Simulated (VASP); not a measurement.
Here is the system:

```
CELL_PARAMETERS angstrom
      4.48695     2.49044     2.49044
      2.49044     4.48695     2.49044
      2.49044     2.49044     4.48695
ATOMIC_POSITIONS crystal
  Fe 0.00000 0.00000 0.00000
  Fe 0.50000 0.50000 0.50000
  O  0.25000 0.25000 0.25000
  O  0.75000 0.75000 0.75000
```
Starting moments (μB, in the order of the record's atoms Fe Fe O O): 3.3 -3.3 0.0 0.0.

Calculation: optB86b-vdW, VASP's PBE PAW potentials (set 64) (plane waves; VASP 6.6.1). Numerical set-up: 520 eV cut-off, 11×11×11 Γ-centred mesh, first-order Methfessel-Paxton smearing of 0.10 eV, potentials Fe O.

Problem. Estimate the cell moment, energy per atom (σ→0), band gap (on the k-mesh) with the smallest direct gap where there is one.

Solution. 
```json
{
 "band gap (on the k-mesh)": "none (metal, semimetal or under 0.01 eV)",
 "cell_moment": "0.00 μB",
 "energy per atom (σ→0)": "-5.592 eV/atom"
}
```

Problem. Give the moment on each site (PAW-sphere projection).

Solution. 
```csv
site,moment (μB)
Fe1,3.34
Fe2,-3.34
O3,0.00
O4,0.00
```

Only differences to runs with the same potentials and settings are physical.

The compound is FeO in the rock salt, AFM-II order structure. It was relaxed first, which changed the volume by -7 %. The start is the result of an earlier pass.
